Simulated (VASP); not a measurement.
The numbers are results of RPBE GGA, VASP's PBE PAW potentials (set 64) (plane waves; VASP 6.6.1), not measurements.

A VASP calculation is set up with these files.

### INCAR
```
SYSTEM  =  EuS
PREC  =  Accurate; ENCUT  =  520; LREAL  =  .FALSE.
LASPH  =  .TRUE.; ICHARG  =  11
EDIFF  =  1E-7; NELM  =  100; ALGO  =  Normal
LMAXMIX  =  6
ISMEAR  =  0; SIGMA  =  0.05
GGA  =  RP
LWAVE  =  .FALSE.; LCHARG  =  .FALSE.; LORBIT  =  11
```

File KPOINTS:
```
k-points along high-symmetry lines
15
Line-mode
Reciprocal
  0.000000   0.000000   0.000000 ! GAMMA
  0.500000   0.000000   0.500000 ! X

  0.500000   0.000000   0.500000 ! X
  0.625000   0.250000   0.625000 ! U

  0.375000   0.375000   0.750000 ! K
  0.000000   0.000000   0.000000 ! GAMMA

  0.000000   0.000000   0.000000 ! GAMMA
  0.500000   0.500000   0.500000 ! L

  0.500000   0.500000   0.500000 ! L
  0.500000   0.250000   0.750000 ! W

  0.500000   0.250000   0.750000 ! W
  0.500000   0.000000   0.500000 ! X
```

**POSCAR**
```
EuS
1.0
  0.0000000000   2.9775062566   2.9775062566
  2.9775062566   0.0000000000   2.9775062566
  2.9775062566   2.9775062566   0.0000000000
Eu S
1 1
Cartesian
  0.0000000000   0.0000000000   0.0000000000
  2.9775062566   2.9775062566   2.9775062566
```

POTCAR, in this order: Eu_2 S (PBE.64 set). Program: vasp_std. Read from the step before: CHGCAR.

The resulting files:

File OUTCAR:
```
 ion  position               nearest neighbor table
   1  0.000  0.000  0.000-   2 2.98   2 2.98   2 2.98   2 2.98   2 2.98   2 2.98
   2  0.500  0.500  0.500-   1 2.98   1 2.98   1 2.98   1 2.98   1 2.98   1 2.98
  LATTYP: Found a face centered cubic cell.
 ALAT       =     5.9550125132
 Subroutine PRICEL returns:
 Original cell was already a primitive cell.
 Subroutine GETGRP returns: Found 48 space group operations
The static configuration has the point symmetry O_h .
The dynamic configuration has the point symmetry O_h .
 Subroutine INISYM returns: Found 48 space group operations
   k-points           NKPTS =     90   k-points in BZ     NKDIM =     90   number of bands    NBANDS=     11
   number of dos      NEDOS =    301   number of ions     NIONS =      2
   total plane-waves  NPLWV =  32768
   dimension x,y,z NGX =    32 NGY =   32 NGZ =   32
   dimension x,y,z NGXF=    64 NGYF=   64 NGZF=   64
   ions per type =               1   1
   PREC   = accura    normal or accurate (medium, high low for compatibility)
   ISTART =      0    job   : 0-new  1-cont  2-samecut
   ICHARG =     11    charge: 1-file 2-atom 10-const
   ISPIN  =      1    spin polarized calculation?
   LNONCOLLINEAR =      F non collinear calculations
   LSORBIT =      F    spin-orbit coupling
   INIWAV =      1    electr: 0-lowe 1-rand  2-diag
   ENCUT  =  520.0 eV  38.22 Ry    6.18 a.u.   7.83  7.83  7.83*2*pi/ulx,y,z
   NELM   =    100;   NELMIN=  2; NELMDL= -5     # of ELM steps
   EDIFF  = 0.1E-06   stopping-criterion for ELM
   LREAL  =      F    real-space projection
   NLSPLINE    = F    spline interpolate recip. space projectors
   LMAXMIX     =    6 max onsite mixed and CHGCAR
   VOSKOWN=      0    Vosko Wilk Nusair interpolation
   EDIFFG = 0.1E-05   stopping-criterion for IOM
   NSW    =      0    number of steps for IOM
   NBLOCK =      1;   KBLOCK =      1    inner block; outer block
   IBRION =     -1    ionic relax: 0-MD 1-quasi-New 2-CG
   NFREE  =      0    steps in history (QN), initial steepest desc. (CG)
   ISIF   =      2    stress and relaxation
   ISYM   =      2    0-nonsym 1-usesym 2-fastsym
   TEIN   =    0.0    initial temperature
   TEBEG  =    0.0;   TEEND  =   0.0 temperature during run
   SMASS  =  -3.00    Nose mass-parameter (am)
   PSTRESS=    0.0 pullay stress
   NELECT =      14.0000    total number of electrons
   EFERMI =   0.00;   METHOD = LEGACY
   ISMEAR =     0;   SIGMA  =   0.05  broadening in eV -4-tet -1-fermi 0-gaus
   IALGO  =     38    algorithm
   LDIAG  =      T    sub-space diagonalisation (order eigenvalues)
   IMIX   =      4    mixing-type and parameters
     AMIX     =   0.40;   BMIX     =  1.00
     AMIX_MAG =   1.60;   BMIX_MAG =  1.00
     AMIN     =   0.10
   GGA     = RP    functional components
   VOSKOWN =     0    Vosko Wilk Nusair interpolation
   LHFCALC =     F    Hartree Fock is set to
   LHFONE  =     F    Hartree Fock one center treatment
   AEXX    =    0.0000 exact exchange contribution
   IVDW    =     0    specifies the selected vdW correction
   LEPSILON=     F    determine dielectric tensor
   LRPA    =     F    only Hartree local field effects (RPA)
  energy-cutoff  :      520.00
  volume of cell :       52.79
      direct lattice vectors                 reciprocal lattice vectors
     0.000000000  2.977506257  2.977506257    -0.167925760  0.167925760  0.167925760
     2.977506257  0.000000000  2.977506257     0.167925760 -0.167925760  0.167925760
     2.977506257  2.977506257  0.000000000     0.167925760  0.167925760 -0.167925760
 k-point     1 :   0.0000 0.0000 0.0000  plane waves:    1411
 k-point     2 :   0.0357 0.0000 0.0357  plane waves:    1427
 k-point     3 :   0.0714 0.0000 0.0714  plane waves:    1419
 k-point     4 :   0.1071 0.0000 0.1071  plane waves:    1419
 k-point     5 :   0.1429 0.0000 0.1429  plane waves:    1427
 k-point     6 :   0.1786 0.0000 0.1786  plane waves:    1419
 k-point     7 :   0.2143 0.0000 0.2143  plane waves:    1411
 k-point     8 :   0.2500 0.0000 0.2500  plane waves:    1427
 k-point     9 :   0.2857 0.0000 0.2857  plane waves:    1411
 k-point    10 :   0.3214 0.0000 0.3214  plane waves:    1427
...
```

### OSZICAR
```
       N       E                     dE             d eps       ncg     rms          rms(c)
DAV:   1     0.694640451709E+02    0.69464E+02   -0.59145E+03  2020   0.111E+03
DAV:   2    -0.220419673677E+01   -0.71668E+02   -0.67549E+02  2913   0.293E+02
DAV:   3    -0.856245480136E+01   -0.63583E+01   -0.59626E+01  3219   0.629E+01
DAV:   4    -0.868100555573E+01   -0.11855E+00   -0.11826E+00  3215   0.732E+00
DAV:   5    -0.868328928781E+01   -0.22837E-02   -0.22818E-02  3152   0.915E-01
DAV:   6    -0.868332108738E+01   -0.31800E-04   -0.31780E-04  3159   0.117E-01
DAV:   7    -0.868332167179E+01   -0.58442E-06   -0.58431E-06  3204   0.139E-02
DAV:   8    -0.868332167504E+01   -0.32455E-08   -0.32329E-08  2669   0.134E-03
   1 F= -.86833217E+01 E0= -.86833217E+01  d E =-.413888E-12
```

### OUTCAR
```
 val. band max:        1.8078101022   @ k =   0.0000   0.0000   0.0000

 cond. band min:       4.0461314801   @ k =   0.5000   0.0000   0.5000



 k-point     1 :       0.0000    0.0000    0.0000
  band No.  band energies     occupation
      1     -14.3894      2.00000
      2     -14.3894      2.00000
      3     -14.3894      2.00000
      4      -9.1257      2.00000
      5       1.8078      2.00000
      6       1.8078      2.00000
      7       1.8078      2.00000
      8       5.7086      0.00000
      9       6.0036      0.00000
     10       6.0036      0.00000
     11       6.0036      0.00000

 k-point     2 :       0.0357    0.0000    0.0357
  band No.  band energies     occupation
      1     -14.3955      2.00000
      2     -14.3908      2.00000
      3     -14.3908      2.00000
      4      -9.1106      2.00000
      5       1.7035      2.00000
      6       1.7941      2.00000
      7       1.7941      2.00000
      8       5.7855      0.00000
      9       5.9637      0.00000
     10       6.0584      0.00000
     11       6.0586      0.00000

 k-point     3 :       0.0714    0.0000    0.0714
  band No.  band energies     occupation
      1     -14.4132      2.00000
      2     -14.3949      2.00000
      3     -14.3949      2.00000
      4      -9.0674      2.00000
      5       1.4360      2.00000
      6       1.7560      2.00000
      7       1.7560      2.00000
      8       5.8505      0.00000
      9       5.9564      0.00000
     10       6.2185      0.00000
     11       6.2187      0.00000

 k-point     4 :       0.1071    0.0000    0.1071
  band No.  band energies     occupation
      1     -14.4401      2.00000
      2     -14.4015      2.00000
      3     -14.4015      2.00000
      4      -9.0022      2.00000
      5       1.0931      2.00000
      6       1.7009      2.00000
      7       1.7009      2.00000
      8       5.6816      0.00000
      9       6.1417      0.00000
     10       6.4741      0.00000
...
```

The 4f electrons are frozen in the core of the lanthanide potential, so 4f levels, which can set the real gap, and their magnetism are missing. The density is held fixed in this step, so its total energy and stress have no physical meaning.

The compound is EuS in the rock salt structure. It was relaxed first.
